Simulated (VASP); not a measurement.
# YTe (Pm-3m) in VASP: further runs

The runs below take YTe through single point, with PBEsol.

Everything below comes from runs of VASP 6.6.1. Logs are shortened: lines on timing, memory, paths and dates and some standing lists are left out, and cuts for length are marked.

**1. The cell of the first run**

Symmetry: Pm-3m, No. 221, cubic system. Conventional cell: a = 3.676 Å, b = 3.676 Å, c = 3.676 Å, α = 90.00°, β = 90.00°, γ = 90.00°. Within 4.2 Å of Y (site symmetry m-3m) lie 8 Te at 3.18 Å and 6 Y at 3.68 Å. Te (site symmetry m-3m) has 8 Y at 3.18 Å and 6 Te at 3.68 Å within 4.2 Å.

**2. Single point, PBEsol (24.84 Å³/atom)**

INCAR

```
SYSTEM = YTe
PREC = Accurate
ENCUT = 520
EDIFF = 1E-6
ISMEAR = 0
SIGMA = 0.05
LREAL = .False.
LASPH = .True.
NELM = 100
ALGO = Normal
ISIF = 2
LWAVE = .False.
LCHARG = .False.
GGA = PS
NBANDS = 16
```

KPOINTS

```
Automatic mesh
0
Gamma
  8 8 8
  0 0 0
```

POSCAR

```
YTe
1.0
    3.6760665250      0.0000000000      0.0000000000
    0.0000000000      3.6760665250      0.0000000000
    0.0000000000      0.0000000000      3.6760665250
Y Te
1 1
Direct
    0.0000000000      0.0000000000      0.0000000000
    0.5000000000      0.5000000000      0.5000000000
```

Potentials or basis: VASP PAW PBE potentials, release 64 (Y_sv, Te).

The run is started by

```console
$ cat potpaw_PBE.64/Y_sv/POTCAR potpaw_PBE.64/Te/POTCAR > POTCAR
$ mpirun -np 1 vasp_std > vasp.out
```

OUTCAR:

```text
SYSTEM = YTe
   PREC = Accurate
   ENCUT = 520
   EDIFF = 1E-6
   ISMEAR = 0
   LREAL = .False.
   LASPH = .True.
   NELM = 100
   ISIF = 2
   GGA = PS

 ion  position               nearest neighbor table
   1  0.000  0.000  0.000-   2 3.18   2 3.18   2 3.18   2 3.18   2 3.18   2 3.18   2 3.18   2 3.18

   2  0.500  0.500  0.500-   1 3.18   1 3.18   1 3.18   1 3.18   1 3.18   1 3.18   1 3.18   1 3.18

  LATTYP: Found a simple cubic cell.
 ALAT       =     3.6760665250

  Lattice vectors:

 A1 = (   3.6760665250,   0.0000000000,   0.0000000000)
 A2 = (   0.0000000000,   3.6760665250,   0.0000000000)
 A3 = (   0.0000000000,   0.0000000000,   3.6760665250)

Analysis of symmetry for initial positions (statically):
=====================================================================
 Subroutine PRICEL returns:
 Original cell was already a primitive cell.

 Routine SETGRP: Setting up the symmetry group for a
 simple cubic supercell.

 Subroutine GETGRP returns: Found 48 space group operations
 (whereof 48 operations were pure point group operations)
 out of a pool of 48 trial point group operations.

The static configuration has the point symmetry O_h .

Analysis of symmetry for dynamics (positions and initial velocities):
=====================================================================
 Subroutine PRICEL returns:
 Original cell was already a primitive cell.

 Routine SETGRP: Setting up the symmetry group for a
 simple cubic supercell.

 Subroutine GETGRP returns: Found 48 space group operations
 (whereof 48 operations were pure point group operations)
 out of a pool of 48 trial point group operations.

The dynamic configuration has the point symmetry O_h .

 Subroutine INISYM returns: Found 48 space group operations
 (whereof 48 operations are pure point group operations),
 and found     1 'primitive' translations

----------------------------------------------------------------------------------------

                                     Primitive cell

  volume of cell :      49.6764

  direct lattice vectors                    reciprocal lattice vectors
     3.676066525  0.000000000  0.000000000     0.272029898  0.000000000  0.000000000
     0.000000000  3.676066525  0.000000000     0.000000000  0.272029898  0.000000000
     0.000000000  0.000000000  3.676066525     0.000000000  0.000000000  0.272029898

  length of vectors
     3.676066525  3.676066525  3.676066525     0.272029898  0.272029898  0.272029898

  position of ions in fractional coordinates (direct lattice)
     0.000000000  0.000000000  0.000000000
     0.500000000  0.500000000  0.500000000

  ion indices of the primitive-cell ions
   primitive index   ion index
                 1           1
                 2           2

----------------------------------------------------------------------------------------

 KPOINTS: Automatic mesh

Automatic generation of k-mesh.
 Grid dimensions read from file:
 generate k-points for:    8    8    8

 Generating k-lattice:

  Cartesian coordinates                     Fractional coordinates (reciprocal lattice)
     0.034003737  0.000000000  0.000000000     0.125000000  0.000000000  0.000000000
     0.000000000  0.034003737  0.000000000     0.000000000  0.125000000  0.000000000
     0.000000000  0.000000000  0.034003737     0.000000000  0.000000000  0.125000000

  Length of vectors
     0.034003737  0.034003737  0.034003737

  Shift w.r.t. Gamma in fractional coordinates (k-lattice)
     0.000000000  0.000000000  0.000000000

 Subroutine IBZKPT returns following result:
 ===========================================

 Found     35 irreducible k-points:

 Following reciprocal coordinates:
            Coordinates               Weight
  0.000000  0.000000  0.000000      1.000000
  0.125000  0.000000  0.000000      6.000000
  0.250000  0.000000  0.000000      6.000000
  0.375000  0.000000  0.000000      6.000000
  0.500000  0.000000  0.000000      3.000000
  0.125000  0.125000  0.000000     12.000000
[... 16 lines left out ...]
  0.375000  0.375000  0.125000     24.000000
  0.500000  0.375000  0.125000     24.000000
 [... further k-points ...]
   k-points           NKPTS =     35   k-points in BZ     NKDIM =     35   number of bands    NBANDS=     16
   number of dos      NEDOS =    301   number of ions     NIONS =      2
   total plane-waves  NPLWV =  21952
   dimension x,y,z NGX =    28 NGY =   28 NGZ =   28
   dimension x,y,z NGXF=    56 NGYF=   56 NGZF=   56
   ions per type =               1   1
   NGX,Y,Z   is equivalent  to a cutoff of  12.66, 12.66, 12.66 a.u.
   NGXF,Y,Z  is equivalent  to a cutoff of  25.33, 25.33, 25.33 a.u.
 SYSTEM =  YTe
   PREC   = accura    normal or accurate (medium, high low for compatibility)
   ISTART =      0    job   : 0-new  1-cont  2-samecut
   ICHARG =      2    charge: 1-file 2-atom 10-const
   ISPIN  =      1    spin polarized calculation?
   LNONCOLLINEAR =      F non collinear calculations
   LSORBIT =      F    spin-orbit coupling
   LASPH  =      T    aspherical Exc in radial PAW
   ENCUT  =  520.0 eV  38.22 Ry    6.18 a.u.   6.84  6.84  6.84*2*pi/ulx,y,z
   NELM   =    100;   NELMIN=  2; NELMDL= -5     # of ELM steps
   EDIFF  = 0.1E-05   stopping-criterion for ELM
   LREAL  =      F    real-space projection
   EDIFFG = 0.1E-04   stopping-criterion for IOM
   NSW    =      0    number of steps for IOM
   IBRION =     -1    ionic relax: 0-MD 1-quasi-New 2-CG
   NFREE  =      0    steps in history (QN), initial steepest desc. (CG)
   ISIF   =      2    stress and relaxation
   ISYM   =      2    0-nonsym 1-usesym 2-fastsym
   POTIM  = 0.5000    time-step for ionic-motion
   TEBEG  =    0.0;   TEEND  =   0.0 temperature during run
   PSTRESS=    0.0 pullay stress
   NELECT =      17.0000    total number of electrons
   NUPDOWN=      -1.0000    fix difference up-down
   EMIN   =  10.00;   EMAX   =-10.00  energy-range for DOS
   EFERMI =   0.00;   METHOD = LEGACY
   ISMEAR =     0;   SIGMA  =   0.05  broadening in eV -4-tet -1-fermi 0-gaus
   EFERMI_NEDOS =   21; number of points for ismear=-14 and -15
   IALGO  =     38    algorithm
   IMIX   =      4    mixing-type and parameters
     AMIX     =   0.40;   BMIX     =  1.00
     AMIX_MAG =   1.60;   BMIX_MAG =  1.00
  volume/ion in A,a.u.               =      24.84       167.62
  Fermi-wavevector in a.u.,A,eV,Ry     =   1.145094  2.163914 17.840504  1.311240
  Thomas-Fermi vector in A             =   2.281784
   LORBIT       =      0    0 simple, 1 ext, 2 COOP (PROOUT), +10 PAW based schemes
   GGA     = PS    functional components
   LHFCALC =     F    Hartree Fock is set to
   AEXX    =    0.0000 exact exchange contribution
   IVDW    =     0    specifies the selected vdW correction
   LEPSILON=     F    determine dielectric tensor
   LRPA    =     F    only Hartree local field effects (RPA)
 non-spin polarized calculation
 Gauss-broadening in eV      SIGMA  =   0.05
  energy-cutoff  :      520.00
  volume of cell :       49.68
 maximum number of plane-waves:      1357
 NGX is ok and might be reduce to    28
   NGX = 13   NGY = 13   NGZ = 13

 number of electron      16.9999999 magnetization

 Free energy of the ion-electron system (eV)
  ---------------------------------------------------
  ext. energy  EPLUGINS =         0.00000000
  ---------------------------------------------------
  free energy    TOTEN  =       -12.84522963 eV

  energy without entropy =      -12.84142442  energy(sigma->0) =      -12.84332702

 E-fermi :   7.5510     XC(G=0): -10.7048

 val. band max:        7.5304069938   @ k =   0.5000   0.1250   0.1250
 cond. band min:       7.5608370516   @ k =   0.2500   0.2500   0.0000
 fundamental gap:      0.0304300577
 Fermi energy:         7.5509918707

 k-point     1 :       0.0000    0.0000    0.0000
  band No.  band energies     occupation
      1     -35.2759      2.00000
      2     -15.2331      2.00000
      3     -15.2331      2.00000
      4     -15.2331      2.00000
      5      -5.5959      2.00000
      6       6.2495      2.00000
[... 8 lines left out ...]
     15      15.9235      0.00000
     16      15.9235      0.00000

 k-point     2 :       0.1250    0.0000    0.0000
  band No.  band energies     occupation
      1     -35.2732      2.00000
      2     -15.2810      2.00000
      3     -15.2283      2.00000
      4     -15.2283      2.00000
      5      -5.4413      2.00000
      6       4.6685      2.00000
[... 8 lines left out ...]
     15      14.8907      0.00000
     16      16.3234      0.00000

 k-point     3 :       0.2500    0.0000    0.0000
  band No.  band energies     occupation
      1     -35.2668      2.00000
      2     -15.3941      2.00000
      3     -15.2167      2.00000
      4     -15.2167      2.00000
      5      -5.0277      2.00000
      6       2.9217      2.00000
[... 8 lines left out ...]
     15      13.3651      0.00000
     16      17.1984      0.00000

 k-point     4 :       0.3750    0.0000    0.0000
  band No.  band energies     occupation
      1     -35.2604      2.00000
      2     -15.5038      2.00000
      3     -15.2050      2.00000
      4     -15.2050      2.00000
      5      -4.5258      2.00000
      6       1.5593      2.00000
[... 8 lines left out ...]
     15      12.7551      0.00000
     16      15.4824      0.00000
[... 324 lines left out ...]
 k-point    22 :       0.5000    0.2500    0.1250
  band No.  band energies     occupation
      1     -35.2464      2.00000
      2     -15.5035      2.00000
      3     -15.3352      2.00000
      4     -15.2277      2.00000
      5      -4.0644      2.00000
      6       1.9063      2.00000
[... 8 lines left out ...]
     15      13.9681      0.00000
     16      15.5085      0.00000

 k-point    23 :       0.3750    0.3750    0.1250
  band No.  band energies     occupation
      1     -35.2428      2.00000
      2     -15.4451      2.00000
      3     -15.4341      2.00000
      4     -15.2224      2.00000
      5      -4.0166      2.00000
      6       2.6780      2.00000
[... 8 lines left out ...]
     15      15.3132      0.00000
     16      16.2925      0.00000

 k-point    24 :       0.5000    0.3750    0.1250
  band No.  band energies     occupation
      1     -35.2403      2.00000
      2     -15.4790      2.00000
      3     -15.4301      2.00000
      4     -15.2181      2.00000
      5      -3.9275      2.00000
      6       2.5127      2.00000
[... 8 lines left out ...]
     15      14.8038      0.00000
     16      16.0449      0.00000

 [... further k-points ...]

------------------------ aborting loop because EDIFF is reached ----------------------------------------

  FORCE on cell =-STRESS in cart. coord.  units (eV):
  Direction    XX          YY          ZZ          XY          YZ          ZX
  --------------------------------------------------------------------------------------
  -------------------------------------------------------------------------------------
  Total        1.0127227      1.0127227      1.0127227      0.0000000      0.0000000      0.0000000
  in kB       32.6626218     32.6626218     32.6626218      0.0000000      0.0000000      0.0000000
  external PRESSURE =      32.6626218 kB  Pullay stress =       0.0000000 kB

 VOLUME and BASIS-vectors are now :
 -----------------------------------------------------------------------------
  energy-cutoff  :      520.00
  volume of cell :       49.68
      direct lattice vectors                 reciprocal lattice vectors
     3.676066525  0.000000000  0.000000000     0.272029898  0.000000000  0.000000000
     0.000000000  3.676066525  0.000000000     0.000000000  0.272029898  0.000000000
     0.000000000  0.000000000  3.676066525     0.000000000  0.000000000  0.272029898

 POSITION                                       TOTAL-FORCE (eV/Angst)
 -----------------------------------------------------------------------------------
      0.00000      0.00000      0.00000         0.000000      0.000000      0.000000
      1.83803      1.83803      1.83803         0.000000      0.000000      0.000000
 -----------------------------------------------------------------------------------
    total drift:                               -0.000000      0.000000     -0.000000

  FREE ENERGIE OF THE ION-ELECTRON SYSTEM (eV)
  ---------------------------------------------------
  free  energy   TOTEN  =       -12.8452296273 eV

  energy  without entropy=      -12.8414244158  energy(sigma->0) =      -12.84332702
```

Wall time 12 s (1 thread of Intel Xeon 6975P-C (Granite Rapids), shared host); peak memory 0.18 GiB.

Results:

```yaml
Free_energy: -12.8452 eV
Pressure: 3.3 GPa
Band_gap_on_the_k_mesh: zero (an odd number of electrons rules out a gap without spin polarisation)
```

Levels at points of the mesh, in eV from the Fermi level:
| k point | band 6 | band 7 | band 8 | band 9 | band 10 | band 11 | band 12 | band 13 |
| --- | --- | --- | --- | --- | --- | --- | --- | --- |
| (0.00, 0.00, 0.00) | -1.30 | -1.30 | -1.30 | -1.21 | -1.21 | 2.44 | 3.16 | 3.16 |
| (0.50, 0.00, 0.00) | -6.54 | -2.07 | -2.07 | -0.26 | 3.45 | 4.17 | 4.21 | 4.59 |
| (0.50, 0.50, 0.00) | -4.61 | -4.61 | -1.35 | -0.13 | 1.39 | 1.39 | 2.10 | 4.84 |
| (0.50, 0.50, 0.50) | -5.33 | -5.33 | -5.33 | 2.56 | 2.56 | 2.56 | 4.99 | 4.99 |

Caveat: the cell stands under pressure; the PAW data sets were made with another functional, which shifts forces and pressure a little; spin-orbit coupling is left out, which moves the levels of the heavy elements.

**3. Single point, PBEsol (26.39 Å³/atom)**

This run uses another cell than the first one, of 26.39 Å³/atom.

INCAR

```
ALGO     = Normal         # electronic algorithm
EDIFF    = 1E-6           # SCF threshold, eV
ENCUT    = 520            # plane-wave cutoff, eV
GGA      = PS             # functional
ISIF     = 2              # what is computed and relaxed
ISMEAR   = 0              # smearing method
LASPH    = T              # aspherical terms in the spheres
LCHARG   = T              # write CHGCAR
LELF     = T              # ELF
LREAL    = F              # projectors in reciprocal space
LVHAR    = T            
LWAVE    = F              # write WAVECAR
NBANDS   = 16             # bands
NELM     = 80             # most SCF steps
PREC     = Accurate       # precision mode
SIGMA    = 0.05           # smearing width, eV
```

KPOINTS

```
k-points
0
Gamma
  8 8 8
```

POSCAR

```
YTe
1.0
    3.7511089217      0.0000000000      0.0000000000
    0.0000000000      3.7511089217      0.0000000000
    0.0000000000      0.0000000000      3.7511089217
Y Te
1 1
Direct
    0.0000000000      0.0000000000      0.0000000000
    0.5000000000      0.5000000000      0.5000000000
```

Potentials or basis: VASP PAW PBE potentials, release 64 (Y_sv, Te).

The run is started by

```console
$ cat potpaw_PBE.64/Y_sv/POTCAR potpaw_PBE.64/Te/POTCAR > POTCAR
$ mpirun -np 1 vasp_std > vasp.out
```

OUTCAR:

```text
EDIFF = 1E-6
   ENCUT = 520
   GGA = PS
   ISIF = 2
   ISMEAR = 0
   LASPH = T
   LREAL = F
   NELM = 80
   PREC = Accurate

 ion  position               nearest neighbor table
   1  0.000  0.000  0.000-   2 3.25   2 3.25   2 3.25   2 3.25   2 3.25   2 3.25   2 3.25   2 3.25

   2  0.500  0.500  0.500-   1 3.25   1 3.25   1 3.25   1 3.25   1 3.25   1 3.25   1 3.25   1 3.25

  LATTYP: Found a simple cubic cell.
 ALAT       =     3.7511089217

  Lattice vectors:

[... 641 lines left out ...]

 [... further k-points ...]

------------------------ aborting loop because EDIFF is reached ----------------------------------------

  FORCE on cell =-STRESS in cart. coord.  units (eV):
  Direction    XX          YY          ZZ          XY          YZ          ZX
  --------------------------------------------------------------------------------------
  -------------------------------------------------------------------------------------
  Total       -0.4297994     -0.4297994     -0.4297994      0.0000000      0.0000000     -0.0000000
  in kB      -13.0466000    -13.0466000    -13.0466000      0.0000000      0.0000000     -0.0000000
  external PRESSURE =     -13.0466000 kB  Pullay stress =       0.0000000 kB

 VOLUME and BASIS-vectors are now :
 -----------------------------------------------------------------------------
  energy-cutoff  :      520.00
  volume of cell :       52.78
      direct lattice vectors                 reciprocal lattice vectors
     3.751108922  0.000000000  0.000000000     0.266587833  0.000000000  0.000000000
     0.000000000  3.751108922  0.000000000     0.000000000  0.266587833  0.000000000
     0.000000000  0.000000000  3.751108922     0.000000000  0.000000000  0.266587833

 POSITION                                       TOTAL-FORCE (eV/Angst)
 -----------------------------------------------------------------------------------
      0.00000      0.00000      0.00000         0.000000      0.000000      0.000000
      1.87555      1.87555      1.87555         0.000000      0.000000      0.000000
 -----------------------------------------------------------------------------------
    total drift:                               -0.000000      0.000000     -0.000000

  FREE ENERGIE OF THE ION-ELECTRON SYSTEM (eV)
  ---------------------------------------------------
  free  energy   TOTEN  =       -12.8617820038 eV

  energy  without entropy=      -12.8575064108  energy(sigma->0) =      -12.85964421
```

OSZICAR:

```text
N       E                     dE             d eps       ncg     rms          rms(c)
DAV:   1     0.539064069126E+02    0.53906E+02   -0.75338E+03  1120   0.948E+02
DAV:   2    -0.104795586311E+02   -0.64386E+02   -0.60402E+02  1584   0.193E+02
DAV:   3    -0.132620896791E+02   -0.27825E+01   -0.27618E+01  1488   0.302E+01
DAV:   4    -0.133378753416E+02   -0.75786E-01   -0.75651E-01  1480   0.520E+00
DAV:   5    -0.133394653865E+02   -0.15900E-02   -0.15896E-02  1416   0.643E-01    0.209E+01
DAV:   6    -0.129164178178E+02    0.42305E+00   -0.45270E-01  1280   0.414E+00    0.149E+01
DAV:   7    -0.128778492389E+02    0.38569E-01   -0.28633E-01  1480   0.337E+00    0.278E+00
DAV:   8    -0.128624291061E+02    0.15420E-01   -0.84573E-02  1168   0.180E+00    0.492E-01
DAV:   9    -0.128621888091E+02    0.24030E-03   -0.38089E-03  1400   0.391E-01    0.344E-01
DAV:  10    -0.128617939097E+02    0.39490E-03   -0.66981E-04  1136   0.159E-01    0.300E-01
DAV:  11    -0.128617835306E+02    0.10379E-04   -0.12924E-04  1216   0.894E-02    0.136E-01
DAV:  12    -0.128617849855E+02   -0.14549E-05   -0.12024E-05  1408   0.215E-02    0.678E-02
DAV:  13    -0.128617822482E+02    0.27373E-05   -0.13107E-05  1568   0.245E-02    0.129E-02
DAV:  14    -0.128617820038E+02    0.24446E-06   -0.91024E-07   808   0.646E-03
   1 F= -.12861782E+02 E0= -.12859644E+02  d E =-.427559E-02
```

Wall time 12 s (1 thread of Intel Xeon 6975P-C (Granite Rapids), shared host); peak memory 0.18 GiB.

Results:

- Free energy: -12.8618 eV
- Pressure: -1.3 GPa
- Band gap on the k mesh: zero (an odd number of electrons rules out a gap without spin polarisation)

Levels at points of the mesh, in eV from the Fermi level:
```tsv
k point	band 5	band 6	band 7	band 8	band 9	band 10	band 11	band 12	band 13	band 14
(0.00, 0.00, 0.00)	-12.90	-1.40	-1.40	-1.40	-1.10	-1.10	1.84	2.94	2.94	2.94
(0.50, 0.00, 0.00)	-11.75	-6.30	-2.05	-2.05	-0.22	3.22	3.87	4.13	4.17	4.94
(0.50, 0.50, 0.00)	-11.44	-4.52	-4.52	-1.32	-0.29	1.32	1.32	1.84	4.47	5.04
(0.50, 0.50, 0.50)	-10.50	-5.09	-5.09	-5.09	2.34	2.34	2.34	4.61	4.61	5.70
```

Caveat: the PAW data sets were made with another functional, which shifts forces and pressure a little; spin-orbit coupling is left out, which moves the levels of the heavy elements.
